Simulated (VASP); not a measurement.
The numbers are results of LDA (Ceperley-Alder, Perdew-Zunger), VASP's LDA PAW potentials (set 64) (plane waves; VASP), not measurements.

VASP input:

File POSCAR:
```
ZrSe2
11.884450
  0.1554778826  -0.2692956101   0.0000000000
  0.1554778826   0.2692956101   0.0000000000
  0.0000000000   0.0000000000   0.5000000202
Zr Se
1 2
Cartesian
  0.0000000000   0.0000000000   0.0000000000
  0.1554778826   0.0897653829   0.1334440470
  0.1554778826  -0.0897653829   0.3665559732
```

**KPOINTS**
```
k-points along high-symmetry lines
10
Line-mode
Reciprocal
  0.000000   0.000000   0.000000 ! GAMMA
  0.500000  -0.000000   0.000000 ! M

  0.500000  -0.000000   0.000000 ! M
  0.333333   0.333333   0.000000 ! K

  0.333333   0.333333   0.000000 ! K
  0.000000   0.000000   0.000000 ! GAMMA

  0.000000   0.000000   0.000000 ! GAMMA
  0.000000   0.000000   0.500000 ! A

  0.000000   0.000000   0.500000 ! A
  0.500000  -0.000000   0.500000 ! L

  0.500000  -0.000000   0.500000 ! L
  0.333333   0.333333   0.500000 ! H

  0.333333   0.333333   0.500000 ! H
  0.000000   0.000000   0.500000 ! A

  0.500000  -0.000000   0.500000 ! L
  0.500000  -0.000000   0.000000 ! M

  0.333333   0.333333   0.500000 ! H
  0.333333   0.333333   0.000000 ! K
```

**INCAR**
```
! general
SYSTEM   =  ZrSe2
PREC     =  Accurate
ENCUT    =  400
LREAL    =  .FALSE.
LASPH    =  .TRUE.
ICHARG   =  11

! electronic loop
EDIFF    =  1E-7
NELM     =  100
ALGO     =  Normal
LMAXMIX  =  4

! smearing
ISMEAR   =  0
SIGMA    =  0.05

! output
LWAVE    =  .FALSE.
LCHARG   =  .FALSE.
LORBIT   =  11
```

POTCAR, in this order: Zr_sv Se (LDA.64 set). Program: vasp_std. Read from the step before: CHGCAR.

The resulting files:

### OUTCAR
```
 ion  position               nearest neighbor table
   1  0.000  0.000  0.000-   2 2.66   3 2.66   3 2.66   2 2.66   3 2.66   2 2.66
   2  0.333  0.667  0.267-   1 2.66   1 2.66   1 2.66
   3  0.667  0.333  0.733-   1 2.66   1 2.66   1 2.66
  LATTYP: Found a hexagonal cell.
 ALAT       =     3.6955384287
 C/A-ratio  =     1.6079457309
 Subroutine PRICEL returns:
 Original cell was already a primitive cell.
 Subroutine GETGRP returns: Found 12 space group operations
The static configuration has the point symmetry D_3d.
The dynamic configuration has the point symmetry D_3d.
 Subroutine INISYM returns: Found 12 space group operations
   k-points           NKPTS =     90   k-points in BZ     NKDIM =     90   number of bands    NBANDS=     16
   number of dos      NEDOS =    301   number of ions     NIONS =      3
   total plane-waves  NPLWV =  23040
   dimension x,y,z NGX =    24 NGY =   24 NGZ =   40
   dimension x,y,z NGXF=    48 NGYF=   48 NGZF=   80
   ions per type =               1   2
   PREC   = accura    normal or accurate (medium, high low for compatibility)
   ISTART =      0    job   : 0-new  1-cont  2-samecut
   ICHARG =     11    charge: 1-file 2-atom 10-const
   ISPIN  =      1    spin polarized calculation?
   LNONCOLLINEAR =      F non collinear calculations
   LSORBIT =      F    spin-orbit coupling
   INIWAV =      1    electr: 0-lowe 1-rand  2-diag
   ENCUT  =  400.0 eV  29.40 Ry    5.42 a.u.   6.03  6.03  9.69*2*pi/ulx,y,z
   NELM   =    100;   NELMIN=  2; NELMDL= -5     # of ELM steps
   EDIFF  = 0.1E-06   stopping-criterion for ELM
   LREAL  =      F    real-space projection
   NLSPLINE    = F    spline interpolate recip. space projectors
   LMAXMIX     =    4 max onsite mixed and CHGCAR
   VOSKOWN=      0    Vosko Wilk Nusair interpolation
   EDIFFG = 0.1E-05   stopping-criterion for IOM
   NSW    =      0    number of steps for IOM
   NBLOCK =      1;   KBLOCK =      1    inner block; outer block
   IBRION =     -1    ionic relax: 0-MD 1-quasi-New 2-CG
   NFREE  =      0    steps in history (QN), initial steepest desc. (CG)
   ISIF   =      2    stress and relaxation
   ISYM   =      2    0-nonsym 1-usesym 2-fastsym
   TEIN   =    0.0    initial temperature
   TEBEG  =    0.0;   TEEND  =   0.0 temperature during run
   SMASS  =  -3.00    Nose mass-parameter (am)
   PSTRESS=    0.0 pullay stress
   NELECT =      24.0000    total number of electrons
   EFERMI =   0.00;   METHOD = LEGACY
   ISMEAR =     0;   SIGMA  =   0.05  broadening in eV -4-tet -1-fermi 0-gaus
   IALGO  =     38    algorithm
   LDIAG  =      T    sub-space diagonalisation (order eigenvalues)
   IMIX   =      4    mixing-type and parameters
     AMIX     =   0.40;   BMIX     =  1.00
     AMIX_MAG =   1.60;   BMIX_MAG =  1.00
     AMIN     =   0.10
   GGA     = CA    functional components
   VOSKOWN =     0    Vosko Wilk Nusair interpolation
   LHFCALC =     F    Hartree Fock is set to
   LHFONE  =     F    Hartree Fock one center treatment
   AEXX    =    0.0000 exact exchange contribution
   IVDW    =     0    specifies the selected vdW correction
   LEPSILON=     F    determine dielectric tensor
   LRPA    =     F    only Hartree local field effects (RPA)
  energy-cutoff  :      400.00
  volume of cell :       70.28
      direct lattice vectors                 reciprocal lattice vectors
     1.847769122 -3.200430213  0.000000000     0.270596577 -0.156228996  0.000000000
     1.847769122  3.200430213  0.000000000     0.270596577  0.156228996  0.000000000
     0.000000000  0.000000000  5.942225240     0.000000000  0.000000000  0.168287125
 k-point     1 :   0.0000 0.0000 0.0000  plane waves:    1267
 k-point     2 :   0.0556 0.0000 0.0000  plane waves:    1261
 k-point     3 :   0.1111 0.0000 0.0000  plane waves:    1275
 k-point     4 :   0.1667 0.0000 0.0000  plane waves:    1279
 k-point     5 :   0.2222 0.0000 0.0000  plane waves:    1272
 k-point     6 :   0.2778 0.0000 0.0000  plane waves:    1274
 k-point     7 :   0.3333 0.0000 0.0000  plane waves:    1278
 k-point     8 :   0.3889 0.0000 0.0000  plane waves:    1280
...
```

### OSZICAR
```
       N       E                     dE             d eps       ncg     rms          rms(c)
DAV:   1     0.143034238821E+03    0.14303E+03   -0.10562E+04  2904   0.113E+03
DAV:   2    -0.133885126253E+02   -0.15642E+03   -0.15480E+03  3920   0.283E+02
DAV:   3    -0.206885566805E+02   -0.73000E+01   -0.72260E+01  4960   0.550E+01
DAV:   4    -0.208185077291E+02   -0.12995E+00   -0.12922E+00  3784   0.674E+00
DAV:   5    -0.208214153818E+02   -0.29077E-02   -0.29075E-02  4448   0.747E-01
DAV:   6    -0.208214402319E+02   -0.24850E-04   -0.24850E-04  3712   0.810E-02
DAV:   7    -0.208214407487E+02   -0.51677E-06   -0.51625E-06  4520   0.846E-03
DAV:   8    -0.208214407535E+02   -0.48778E-08   -0.51725E-08  3176   0.103E-03
   1 F= -.20821441E+02 E0= -.20820125E+02  d E =-.263108E-02
```

OUTCAR:
```
 val. band max:        5.3326798901   @ k =   0.5000   0.0000   0.3889

 cond. band min:       5.3962829272   @ k =   0.5000   0.0000   0.3333



 k-point     1 :       0.0000    0.0000    0.0000
  band No.  band energies     occupation
      1     -43.8187      2.00000
      2     -22.0619      2.00000
      3     -21.9217      2.00000
      4     -21.9217      2.00000
      5      -8.4012      2.00000
      6      -6.8537      2.00000
      7      -0.0244      2.00000
      8       2.5221      2.00000
      9       2.5221      2.00000
     10       5.2976      1.78665
     11       5.2976      1.78657
     12       5.4374      0.00670
     13       6.2500      0.00000
     14       6.2500      0.00000
     15       6.5114      0.00000
     16       9.3895      0.00000

 k-point     2 :       0.0556    0.0000    0.0000
  band No.  band energies     occupation
      1     -43.8181      2.00000
      2     -22.0600      2.00000
      3     -21.9295      2.00000
      4     -21.9233      2.00000
      5      -8.3691      2.00000
      6      -6.8572      2.00000
      7       0.0236      2.00000
      8       2.4693      2.00000
      9       2.5398      2.00000
     10       4.9455      2.00000
     11       5.1308      2.00000
     12       5.4110      0.04959
     13       6.3068      0.00000
     14       6.4135      0.00000
     15       6.5829      0.00000
     16       9.2351      0.00000

 k-point     3 :       0.1111    0.0000    0.0000
  band No.  band energies     occupation
      1     -43.8166      2.00000
      2     -22.0547      2.00000
      3     -21.9518      2.00000
      4     -21.9281      2.00000
      5      -8.2750      2.00000
      6      -6.8676      2.00000
      7       0.1649      2.00000
      8       2.3348      2.00000
      9       2.5888      2.00000
     10       4.2305      2.00000
     11       4.8083      2.00000
     12       5.2932      1.82923
     13       6.2527      0.00000
     14       6.7202      0.00000
...
```

The density is held fixed in this step, so its total energy and stress have no physical meaning.

The compound is ZrSe2 in the 1T layered structure. It was relaxed first, which changed the volume by -7 %.
